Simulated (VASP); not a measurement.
Write the native input for VASP 6.6.1 that does the following.

```yaml
Task: single point
Functional: r2SCAN
Potentials_or_basis: VASP PAW PBE potentials, release 64 (Cd, C, As)
Cutoff: 520 eV
k_mesh: 6 × 6 × 2
Occupations: fermi-dirac, width 0.02 eV
Spin: no spin polarisation
Dipole_correction: no
Further_INCAR_settings: ALGO = Normal; EDIFF = 1e-06; NBANDS = 21
```

CdAs2C:

```
CELL_PARAMETERS angstrom
3.03472 0.00000 0.00000
-1.51736 2.62815 0.00000
0.00000 0.00000 9.24790
ATOMIC_POSITIONS crystal
Cd 0.33333 0.66667 0.08367
C 0.66667 0.33333 0.51752
As 0.33333 0.66667 0.41769
As 0.66667 0.33333 0.73112
```

The cell was built by a generator and needn't be a form met in nature.

One way to write it, as run:

POSCAR

```
CdAs2C
1.0
    3.0347231250      0.0000000000      0.0000000000
   -1.5173615625      2.6281473197      0.0000000000
    0.0000000000      0.0000000000      9.2478951924
Cd C As
1 1 2
Direct
    0.3333333333      0.6666666667      0.0836712379
    0.6666666667      0.3333333333      0.5175188555
    0.3333333333      0.6666666667      0.4176921165
    0.6666666667      0.3333333333      0.7311177900
```

INCAR.step1

```
  PREC = Accurate
  ENCUT = 520
  ISMEAR = -1
  SIGMA = 0.02
  LREAL = F
  LASPH = T
  NELM = 100
  NBANDS = 21
  GGA = PE
  ALGO = Normal
  EDIFF = 1E-4
  LWAVE = T
  LCHARG = F
```

INCAR.step2

```
  PREC = Accurate
  ENCUT = 520
  EDIFF = 1E-6
  ISMEAR = -1
  SIGMA = 0.02
  LREAL = F
  LASPH = T
  NELM = 100
  ALGO = Normal
  ISIF = 2
  LWAVE = F
  LCHARG = T
  METAGGA = R2SCAN
  LMIXTAU = T
  LELF = T
  LVHAR = T
  NBANDS = 21
  ISTART = 1
```

KPOINTS

```
Automatic mesh
0
Gamma
  6 6 2
```

Potentials or basis: VASP PAW PBE potentials, release 64 (Cd, C, As).

Command:

```bash
$ cat potpaw_PBE.64/Cd/POTCAR potpaw_PBE.64/C/POTCAR potpaw_PBE.64/As/POTCAR > POTCAR
$ cp INCAR.step1 INCAR
$ mpirun -np 1 vasp_std > vasp.out
$ cp INCAR.step2 INCAR
$ mpirun -np 1 vasp_std > vasp.out
```

Results of the run:

```json
{"Pressure": "0.8 GPa", "Largest force": "0.072 eV/Å", "Band gap on the k mesh": "none (metal or under the smearing width)"}
```

Caveat: the k mesh is coarse (spacing up to 0.40 Å⁻¹), so the values aren't converged; the PAW data sets were made with another functional, which shifts forces and pressure a little.

Run time: 2.6 min on 1 thread of Intel(R) Xeon(R) Platinum 8175M CPU @ 2.50GHz (Skylake/Cascade Lake), on a shared host, peak memory 0.21 GiB.
